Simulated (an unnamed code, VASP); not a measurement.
# GeN in two plane-wave programs

Aim: how closely do two programs agree when they are given the same cell, functional and k mesh? The cell is generated by rule, not measured, and may not be a known phase. The cell is taken from a series of runs on this material, whose earlier steps may have relaxed, scaled, displaced or heated it; both programs get it as it stands.

Calculated with the unnamed code; plane waves, with VASP 6.6.1 beside it; PBEsol.

The structure was built from a prototype and need not be the compound's stable phase.

### 1. Set-up

It takes space group I-42m (No. 121, tetragonal). The conventional cell has a = 5.197 Å, b = 5.197 Å, c = 7.564 Å, α = 90.00°, β = 90.00°, γ = 90.00°. Nearest to Ge lie 4 N at 2.04 Å. Nearest to Ge lie 4 N at 2.37 Å. Nearest to Ge lie 4 N at 1.88 Å. N has 4 Ge at 1.88 to 2.37 Å nearest. Farther neighbours and most contacts between anions are not listed.

Coordinates:

```cif
data_structure
_symmetry_space_group_name_H-M 'P 1'
_symmetry_Int_Tables_number 1
_cell_length_a 5.2731
_cell_length_b 5.2731
_cell_length_c 5.2731
_cell_angle_alpha 120.958
_cell_angle_beta 120.958
_cell_angle_gamma 88.348
_cell_volume 102.13
loop_
_atom_site_label
_atom_site_type_symbol
_atom_site_fract_x
_atom_site_fract_y
_atom_site_fract_z
_atom_site_occupancy
Ge1 Ge 0.25000 0.75000 0.50000 1
Ge2 Ge 0.75000 0.25000 0.50000 1
Ge3 Ge 0.50000 0.50000 0.00000 1
Ge4 Ge 0.00000 0.00000 0.00000 1
N5 N 0.92874 0.92874 0.57681 1
N6 N 0.35193 0.35193 0.42319 1
N7 N 0.07126 0.64807 0.00000 1
N8 N 0.64807 0.07126 0.00000 1
```

### 2. VASP: zone-centre phonons, PBEsol

Second derivatives magnify differences that forces hide, and they need a tight electronic threshold.

Lines of VASP's logs that name or quote its potential files are left out.

Input file INCAR:

```
SYSTEM = GeN
PREC = Accurate
ENCUT = 600
EDIFF = 1E-08
NELM = 120
ISMEAR = 1
SIGMA = 0.15
LREAL = .FALSE.
ALGO = Normal
GGA = PS
NBANDS = 47
LORBIT = 11
LWAVE = .FALSE.
LCHARG = .FALSE.
ISIF = 2
IBRION = 8
LASPH = .TRUE.
GGA_COMPAT = .FALSE.
KPAR = 2
```

Input file POSCAR:

```
GeN
1.0
   -2.5982660726      2.5982660726      3.7820015854
    2.5982660726     -2.5982660726      3.7820015854
    2.5982660726      2.5982660726     -3.7820015854
Ge N
4 4
Direct
    0.2500000000      0.7500000000      0.5000000000
    0.7500000000      0.2500000000      0.5000000000
    0.5000000000      0.5000000000      0.0000000000
    0.0000000000      0.0000000000      0.0000000000
    0.9287407072      0.9287407072      0.5768064350
    0.3519342723      0.3519342723      0.4231935650
    0.0712592928      0.6480657277      0.0000000000
    0.6480657277      0.0712592928      0.0000000000
```

Input file KPOINTS:

```
Automatic mesh
0
Gamma
8 8 8
0 0 0
```

PAW data sets: Ge_d and N (PBE family, release 64).

Started as:

```console
mpirun -np 2 vasp_std
```

Numbers of over 12 decimals in the logs are rounded to 6 here.

The program printed:

```text
[banner, memory and clock lines left out]
running    2 mpi-ranks, on    1 nodes
 distrk:  each k-point on    1 cores,    2 groups
 distr:  one band on    1 cores,    1 groups

 POSCAR found type information on POSCAR GeN
 POSCAR found :  2 types and       8 ions
|                                                                             |
|               ----> ADVICE to this user running VASP <----                  |
|                                                                             |
|     You enforced a specific xc type in the INCAR file but a different       |
|     [... a line on the potential file left out ...]
|     I HOPE YOU KNOW WHAT YOU ARE DOING!                                     |
|                                                                             |

 LDA part: xc-table for (Slater+PW92), standard interpolation
 POSCAR, INCAR and KPOINTS ok, starting setup
 FFT: planning ... GRIDC
 FFT: planning ... GRID_SOFT
 FFT: planning ... GRID
 WAVECAR not read
 entering main loop
       N       E                     dE             d eps       ncg     rms          rms(c)
DAV:   1     0.101295289313E+04    0.10130E+04   -0.37466E+04  7203   0.473E+03
DAV:   2     0.163656055156E+03   -0.84930E+03   -0.81134E+03  5546   0.117E+03
DAV:   3    -0.352540217676E+02   -0.19891E+03   -0.19058E+03  6031   0.284E+02
DAV:   4    -0.564510053129E+02   -0.21197E+02   -0.20614E+02  6925   0.979E+01
DAV:   5    -0.571010115020E+02   -0.65001E+00   -0.64763E+00  6568   0.184E+01    0.143E+01
DAV:   6    -0.510269140183E+02    0.60741E+01   -0.24388E+01  8253   0.351E+01    0.549E+00
DAV:   7    -0.510857315942E+02   -0.58818E-01   -0.24744E+00  6616   0.918E+00    0.336E+00
DAV:   8    -0.510364498978E+02    0.49282E-01   -0.49173E-01  7753   0.594E+00    0.913E-01
DAV:   9    -0.510105992715E+02    0.25851E-01   -0.11682E-01  7804   0.323E+00    0.247E-01
DAV:  10    -0.510114868017E+02   -0.88753E-03   -0.10366E-02  6705   0.789E-01    0.754E-02
DAV:  11    -0.510115426435E+02   -0.55842E-04   -0.60490E-04  7338   0.199E-01    0.296E-02
DAV:  12    -0.510115372601E+02    0.53834E-05   -0.50571E-05  7247   0.121E-01    0.157E-02
DAV:  13    -0.510115362419E+02    0.10182E-05   -0.27032E-05  7305   0.608E-02    0.387E-03
DAV:  14    -0.510115360918E+02    0.15010E-06   -0.23412E-06  7408   0.248E-02    0.118E-03
DAV:  15    -0.510115359952E+02    0.96634E-07   -0.20401E-07  7737   0.638E-03    0.745E-04
DAV:  16    -0.510115359878E+02    0.73505E-08   -0.13472E-08  4289   0.317E-03
   1 F= -.51011536E+02 E0= -.51012946E+02  d E =0.422977E-02
 Linear response reoptimize wavefunctions to high precision
DAV:   1    -0.510115359764E+02    0.11400E-07   -0.14062E-08  5099   0.133E-03
DAV:   2    -0.510115359769E+02   -0.47294E-09   -0.54216E-09  4098   0.748E-04
DAV:   3    -0.510115359770E+02   -0.10368E-09   -0.48454E-10  3578   0.168E-04
 Linear response DOF=           8
 Linear response progress:
  Degree of freedom:   1/  8
       N       E                     dE             d eps       ncg     rms          rms(c)
RMM:   1    -0.192150784621E+00   -0.19215E+00    0.66802E+00 29590   0.337E+01
RMM:   2    -0.198019092784E+00   -0.58683E-02   -0.14966E-02 42138   0.624E-01    0.105E-01
RMM:   3    -0.197552669943E+00    0.46642E-03   -0.10365E-03 43667   0.185E-01    0.562E-02
RMM:   4    -0.197252622884E+00    0.30005E-03   -0.34060E-04 50576   0.808E-02    0.255E-02
RMM:   5    -0.197156271485E+00    0.96351E-04   -0.70720E-05 51653   0.372E-02    0.941E-03
RMM:   6    -0.197176083375E+00   -0.19812E-04   -0.21755E-05 51296   0.130E-02    0.216E-03
RMM:   7    -0.197183902342E+00   -0.78190E-05   -0.69601E-09 53430   0.585E-03    0.745E-04
RMM:   8    -0.197187965452E+00   -0.40631E-05   -0.34451E-06 54079   0.298E-03    0.362E-04
RMM:   9    -0.197189811285E+00   -0.18458E-05   -0.17688E-06 53696   0.172E-03    0.212E-04
RMM:  10    -0.197192192671E+00   -0.23814E-05   -0.14654E-06 52625   0.111E-03    0.537E-05
RMM:  11    -0.197191679095E+00    0.51358E-06   -0.93374E-07 51583   0.788E-04    0.695E-05
RMM:  12    -0.197192328745E+00   -0.64965E-06   -0.66583E-07 51592   0.548E-04    0.299E-05
RMM:  13    -0.197192562926E+00   -0.23418E-06   -0.17089E-07 54672   0.407E-04    0.238E-05
RMM:  14    -0.197192858037E+00   -0.29511E-06   -0.58152E-08 53596   0.315E-04    0.518E-06
RMM:  15    -0.197192924821E+00   -0.66785E-07    0.29575E-07 56504   0.250E-04    0.306E-06
RMM:  16    -0.197192931867E+00   -0.70459E-08    0.29226E-07 54245   0.207E-04    0.550E-06
RMM:  17    -0.197192949878E+00   -0.18011E-07    0.39255E-07 55701   0.180E-04    0.779E-06
RMM:  18    -0.197192928232E+00    0.21645E-07    0.34913E-07 52347   0.162E-04    0.123E-05
RMM:  19    -0.197192929331E+00   -0.10983E-08    0.40239E-07 53471   0.149E-04    0.146E-05
[...]
RMM:   6    -0.198139324833E+00    0.15376E-05   -0.57916E-06 18585   0.700E-03    0.110E-03
RMM:   7    -0.198145805384E+00   -0.64806E-05   -0.24028E-06 18184   0.292E-03    0.248E-04
RMM:   8    -0.198145954470E+00   -0.14909E-06   -0.16267E-06 18231   0.155E-03    0.119E-04
RMM:   9    -0.198146774820E+00   -0.82035E-06   -0.12655E-06 18349   0.910E-04    0.647E-05
RMM:  10    -0.198147432724E+00   -0.65790E-06   -0.80170E-07 18212   0.599E-04    0.219E-05
[...]
RMM:  23    -0.196740256425E+00   -0.19245E-07    0.84737E-07 30629   0.119E-04    0.248E-06
RMM:  24    -0.196740217121E+00    0.39304E-07    0.62799E-07 27251   0.117E-04    0.257E-07
RMM:  25    -0.196740206193E+00    0.10928E-07    0.95371E-07 28515   0.115E-04    0.158E-06
RMM:  26    -0.196740203613E+00    0.25799E-08    0.68368E-07 26962   0.113E-04    0.161E-06
RMM:  27    -0.196740200391E+00    0.32215E-08    0.10320E-06 23600   0.112E-04    0.175E-06
RMM:  28    -0.196740203722E+00   -0.33305E-08    0.70436E-07 23570   0.111E-04    0.169E-06
 first order change of Fermi-energy  -0.58512E-04
 force on displaced ion       4 direction 1 : -21.393   0.000   0.000
 Linear response progress:
  Degree of freedom:   6/  8
       N       E                     dE             d eps       ncg     rms          rms(c)
RMM:   1    -0.190370229316E+00   -0.19037E+00    0.95696E+00 10794   0.406E+01
RMM:   2    -0.197169684920E+00   -0.67995E-02   -0.17948E-02 14927   0.590E-01    0.137E-01
RMM:   3    -0.196743269441E+00    0.42642E-03   -0.20329E-03 16946   0.200E-01    0.689E-02
RMM:   4    -0.196558965160E+00    0.18430E-03   -0.22735E-04 16896   0.637E-02    0.438E-02
RMM:   5    -0.196324919130E+00    0.23405E-03   -0.67505E-05 17945   0.340E-02    0.916E-03
RMM:   6    -0.196299868174E+00    0.25051E-04   -0.18716E-05 18447   0.127E-02    0.294E-03
RMM:   7    -0.196310803296E+00   -0.10935E-04   -0.64907E-06 18198   0.509E-03    0.719E-04
RMM:   8    -0.196315369635E+00   -0.45663E-05   -0.17891E-06 18186   0.243E-03    0.260E-04
RMM:   9    -0.196316622722E+00   -0.12531E-05   -0.14553E-06 19013   0.136E-03    0.129E-04
RMM:  10    -0.196318147184E+00   -0.15245E-05   -0.13268E-06 18281   0.876E-04    0.366E-05
RMM:  11    -0.196318138229E+00    0.89547E-08   -0.86913E-07 18628   0.572E-04    0.299E-05
RMM:  12    -0.196318359588E+00   -0.22136E-06   -0.56515E-07 18675   0.416E-04    0.289E-05
RMM:  13    -0.196318659620E+00   -0.30003E-06   -0.36961E-07 18769   0.326E-04    0.148E-05
RMM:  14    -0.196318944822E+00   -0.28520E-06   -0.17500E-07 18673   0.267E-04    0.499E-06
RMM:  15    -0.196318918961E+00    0.25861E-07   -0.12996E-07 19093   0.207E-04    0.695E-06
RMM:  16    -0.196318929326E+00   -0.10365E-07   -0.88935E-08 18300   0.174E-04    0.107E-05
RMM:  17    -0.196318894366E+00    0.34960E-07   -0.71647E-08 18041   0.154E-04    0.188E-05
RMM:  18    -0.196318943396E+00   -0.49030E-07   -0.70116E-08 17765   0.139E-04    0.171E-05
RMM:  19    -0.196319040483E+00   -0.97087E-07   -0.33651E-08 20995   0.134E-04    0.946E-06
RMM:  20    -0.196319156761E+00   -0.11628E-06   -0.66290E-08 21744   0.127E-04    0.301E-06
RMM:  21    -0.196319211683E+00   -0.54922E-07   -0.18960E-08 21109   0.116E-04    0.590E-06
RMM:  22    -0.196319134494E+00    0.77188E-07   -0.47448E-08 19536   0.111E-04    0.366E-06
RMM:  23    -0.196319182487E+00   -0.47993E-07   -0.12867E-08 18634   0.106E-04    0.925E-07
RMM:  24    -0.196319174056E+00    0.84306E-08   -0.36435E-08 18190   0.100E-04    0.169E-06
 first order change of Fermi-energy  -0.12459E-04
 force on displaced ion       4 direction 3 :  -0.000   0.000 -20.630
 Linear response progress:
  Degree of freedom:   7/  8
       N       E                     dE             d eps       ncg     rms          rms(c)
RMM:   1    -0.240193054781E+00   -0.24019E+00    0.13840E-01 46674   0.212E+00
RMM:   2    -0.233124255830E+00    0.70688E-02   -0.12226E-02 38763   0.650E-01    0.158E-01
RMM:   3    -0.233889419055E+00   -0.76516E-03   -0.28954E-03 44624   0.238E-01    0.826E-02
RMM:   4    -0.234294325119E+00   -0.40491E-03   -0.53520E-04 45268   0.916E-02    0.461E-02
RMM:   5    -0.234783873950E+00   -0.48955E-03   -0.19527E-04 45162   0.459E-02    0.134E-02
RMM:   6    -0.234811539026E+00   -0.27665E-04   -0.64504E-05 45336   0.147E-02    0.518E-03
RMM:   7    -0.234812002683E+00   -0.46366E-06   -0.26974E-05 46886   0.594E-03    0.121E-03
RMM:   8    -0.234812648711E+00   -0.64603E-06   -0.11205E-05 45311   0.210E-03    0.659E-04
RMM:   9    -0.234813301080E+00   -0.65237E-06   -0.45330E-06 44738   0.110E-03    0.202E-04
RMM:  10    -0.234812421827E+00    0.87925E-06   -0.21570E-06 46106   0.463E-04    0.606E-05
RMM:  11    -0.234812695406E+00   -0.27358E-06   -0.14305E-06 47122   0.256E-04    0.215E-05
RMM:  12    -0.234812657116E+00    0.38291E-07   -0.49634E-07 47959   0.158E-04    0.101E-05
RMM:  13    -0.234812640000E+00    0.17116E-07   -0.68700E-07 47061   0.134E-04    0.301E-06
RMM:  14    -0.234812634611E+00    0.53889E-08   -0.20191E-07 48821   0.121E-04    0.128E-06
RMM:  15    -0.234812626301E+00    0.83099E-08   -0.55361E-07 47531   0.117E-04    0.510E-07
RMM:  16    -0.234812623947E+00    0.23542E-08   -0.13445E-07 46157   0.115E-04    0.395E-07
RMM:  17    -0.234812623111E+00    0.83622E-09   -0.44426E-07 42796   0.114E-04    0.265E-07
RMM:  18    -0.234812621705E+00    0.14055E-08   -0.11082E-07 41676   0.114E-04    0.301E-07
RMM:  19    -0.234812621563E+00    0.14260E-09   -0.39041E-07 41081   0.114E-04    0.241E-07
RMM:  20    -0.234812620866E+00    0.69672E-09   -0.45831E-08 40590   0.114E-04    0.339E-07
 first order change of Fermi-energy  -0.14052E+00
 force on displaced ion       5 direction 1 :  -6.798  -5.396   4.944
 Linear response progress:
  Degree of freedom:   8/  8
       N       E                     dE             d eps       ncg     rms          rms(c)
RMM:   1    -0.241222629412E+00   -0.24122E+00    0.10141E-01 26247   0.192E+00
RMM:   2    -0.235139167917E+00    0.60835E-02   -0.10670E-02 22577   0.494E-01    0.127E-01
RMM:   3    -0.235966654593E+00   -0.82749E-03   -0.13527E-03 25672   0.158E-01    0.697E-02
RMM:   4    -0.236811175394E+00   -0.84452E-03   -0.40549E-04 25278   0.787E-02    0.233E-02
RMM:   5    -0.236921679350E+00   -0.11050E-03   -0.61412E-05 26096   0.269E-02    0.122E-02
RMM:   6    -0.236960694678E+00   -0.39015E-04   -0.70101E-06 24272   0.139E-02    0.162E-03
RMM:   7    -0.236969606771E+00   -0.89121E-05   -0.14231E-06 25148   0.523E-03    0.948E-04
RMM:   8    -0.236971330990E+00   -0.17242E-05   -0.25734E-07 26438   0.234E-03    0.432E-04
RMM:   9    -0.236970078831E+00    0.12522E-05   -0.12697E-07 25796   0.878E-04    0.176E-04
RMM:  10    -0.236970281958E+00   -0.20313E-06   -0.34387E-07 27413   0.382E-04    0.564E-05
RMM:  11    -0.236970275414E+00    0.65441E-08   -0.23874E-08 26773   0.201E-04    0.171E-05
 first order change of Fermi-energy   0.27540E+00
 force on displaced ion       5 direction 3 :   4.943   4.943  -7.640
 Linear response finished
```

(Continued in part 2 of 2.)

[Lines on the potential files, build, host, timing and source positions are cut from VASP's logs without a mark.]

[Logs are printed without paths, hosts, clocks, repeated set-up lines and the standing remarks that a program may print on its own settings, such as how far it seeks lower states.]

[Hosts, paths, dates, database ids (printed as entryN), source tags and the programs' standing remarks are cut or masked in the printed files.]

[VASP runs that did not converge can be left out without a line of their own.]
